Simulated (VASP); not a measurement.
Level of theory: LDA (Ceperley-Alder, Perdew-Zunger), VASP's LDA PAW potentials (set 64) (plane waves; VASP).

The input files of a VASP run:

### KPOINTS
```
Automatic
0
Gamma
  14 14 14
```

### INCAR
```
LMAXMIX = 4   # l cut-off of mixed one-centre charges
SYSTEM = Pb
LREAL = .FALSE.   # projection in real space or not
IBRION = 2   # conjugate gradients
LWAVE = .FALSE.
ISMEAR = 1   # Methfessel-Paxton
ISIF = 3   # ions, shape and volume
PSTRESS = 300   # kbar
EDIFF = 1E-6   # SCF stop (eV)
SIGMA = 0.1
ENCUT = 500
PREC = Accurate
NSW = 40
ALGO = Normal
LCHARG = .FALSE.
LASPH = .TRUE.
NELM = 100
EDIFFG = -0.02
```

**POSCAR**
```
Pb
1
    0.0000000000     2.2209246854     2.2209246854
    2.2209246854     0.0000000000     2.2209246854
    2.2209246854     2.2209246854    -0.0000000000
Pb
1
Direct
  1.0000000000   1.0000000000   1.0000000000
```

POTCAR, in this order: Pb_d (LDA.64 set). Program: vasp_std.

The run wrote:

**OUTCAR**
```
 ion  position               nearest neighbor table
   1  0.000  0.000  0.000-
  LATTYP: Found a face centered cubic cell.
 ALAT       =     4.4418493708
 Subroutine PRICEL returns:
 Original cell was already a primitive cell.
 Subroutine GETGRP returns: Found 48 space group operations
The static configuration has the point symmetry O_h .
The dynamic configuration has the point symmetry O_h .
 Subroutine INISYM returns: Found 48 space group operations
 Subroutine IBZKPT returns following result:
 Found    104 irreducible k-points:

 Following reciprocal coordinates:
            Coordinates               Weight
  0.000000  0.000000  0.000000      1.000000
  0.071429  0.000000  0.000000      8.000000
  0.142857  0.000000  0.000000      8.000000
  0.214286  0.000000  0.000000      8.000000
  0.285714  0.000000  0.000000      8.000000
  0.357143  0.000000  0.000000      8.000000
  0.428571  0.000000  0.000000      8.000000
  0.500000  0.000000  0.000000      4.000000
  0.071429  0.071429  0.000000      6.000000
  0.142857  0.071429  0.000000     24.000000
...
```

File OSZICAR:
```
       N       E                     dE             d eps       ncg     rms          rms(c)
DAV:   1     0.103015692827E+03    0.10302E+03   -0.73944E+03  2312   0.161E+03
DAV:   2     0.351488128560E+00   -0.10266E+03   -0.99704E+02  2351   0.340E+02
DAV:   3    -0.369580249532E+01   -0.40473E+01   -0.40222E+01  2690   0.806E+01
DAV:   4    -0.377542430935E+01   -0.79622E-01   -0.79601E-01  2772   0.112E+01
DAV:   5    -0.377834337985E+01   -0.29191E-02   -0.29189E-02  2849   0.205E+00    0.106E+00
DAV:   6    -0.375024313067E+01    0.28100E-01   -0.27042E-02  2746   0.380E+00    0.505E-01
DAV:   7    -0.374010970136E+01    0.10133E-01   -0.12506E-02  3463   0.235E+00    0.940E-02
DAV:   8    -0.373925926241E+01    0.85044E-03   -0.56466E-04  3105   0.502E-01    0.768E-03
DAV:   9    -0.373925690296E+01    0.23595E-05   -0.10612E-05  2816   0.696E-02    0.514E-03
DAV:  10    -0.373925694844E+01   -0.45482E-07   -0.27452E-07  1522   0.798E-03
   1 F= 0.36318233E+00 E0= 0.36323218E+00  d E =0.363182E+00
```

### OUTCAR
```
------------------------ aborting loop because EDIFF is reached ----------------------------------------
  FORCE on cell =-STRESS in cart. coord.  units (eV):
  Direction    XX          YY          ZZ          XY          YZ          ZX
  --------------------------------------------------------------------------------------
  Total        4.0896510      4.0896510      4.0896510      0.0000000      0.0000000      0.0000000
  in kB      299.0648275    299.0648275    299.0648275      0.0000000      0.0000000      0.0000000
  external PRESSURE =      -0.9351725 kB  Pullay stress =     300.0000000 kB
  volume of cell :       21.91
      direct lattice vectors                 reciprocal lattice vectors
     0.000000000  2.220924685  2.220924685    -0.225131452  0.225131452  0.225131452
     2.220924685  0.000000000  2.220924685     0.225131452 -0.225131452  0.225131452
     2.220924685  2.220924685  0.000000000     0.225131452  0.225131452 -0.225131452
 POSITION                                       TOTAL-FORCE (eV/Angst)
 -----------------------------------------------------------------------------------
      0.00000      0.00000      0.00000        -0.000000      0.000000     -0.000000
 -----------------------------------------------------------------------------------
    total drift:                               -0.000000     -0.000000     -0.000000
  FREE ENERGIE OF THE ION-ELECTRON SYSTEM (eV)
  ---------------------------------------------------
  free  energy   TOTEN  =        -3.7392569484 eV

  energy  without entropy=       -3.7391074166  energy(sigma->0) =       -3.73920710
  enthalpy is  TOTEN    =         0.3631823317 eV   P V=        4.1024392802

 reached required accuracy - stopping structural energy minimisation
```
(Selected blocks of OUTCAR.)

### OUTCAR
```
 val. band max:       11.5358058779   @ k =  -0.3571   0.5000   0.1429

 cond. band min:      11.6105103896   @ k =  -0.4286   0.4286   0.0714


 Fermi energy:        11.5571723874

 k-point     1 :       0.0000    0.0000    0.0000
  band No.  band energies     occupation
      1      -6.1622      2.00000
      2      -6.1622      2.00000
      3      -6.1622      2.00000
      4      -5.7965      2.00000
      5      -5.7965      2.00000
      6      -3.1333      2.00000
      7      21.0759      0.00000
      8      21.3702      0.00000
      9      21.3702      0.00000
     10      21.3702      0.00000
     11      26.6635      0.00000

 k-point     2 :       0.0714    0.0000    0.0000
  band No.  band energies     occupation
      1      -6.1665      2.00000
      2      -6.1441      2.00000
      3      -6.1441      2.00000
      4      -5.7991      2.00000
      5      -5.7991      2.00000
      6      -2.9984      2.00000
      7      19.7836      0.00000
      8      21.1550      0.00000
      9      21.2444      0.00000
     10      21.2444      0.00000
     11      26.5464      0.00000

 k-point     3 :       0.1429    0.0000    0.0000
  band No.  band energies     occupation
      1      -6.1843      2.00000
      2      -6.1026      2.00000
      3      -6.1026      2.00000
      4      -5.7963      2.00000
      5      -5.7963      2.00000
      6      -2.5860      2.00000
      7      17.0151      0.00000
      8      20.8941      0.00000
      9      20.8941      0.00000
     10      21.2454      0.00000
     11      25.7224      0.00000

 k-point     4 :       0.2143    0.0000    0.0000
  band No.  band energies     occupation
      1      -6.2212      2.00000
      2      -6.0746      2.00000
      3      -6.0746      2.00000
      4      -5.7581      2.00000
      5      -5.7581      2.00000
      6      -1.8831      2.00000
      7      14.1297      0.00000
      8      20.3855      0.00000
      9      20.3855      0.00000
...
```

Unless said otherwise, spin-orbit coupling is left out, though it shifts the bands of the heavy elements here.

The compound is Pb in the fcc structure. It was relaxed first under an external pressure of 30 GPa.
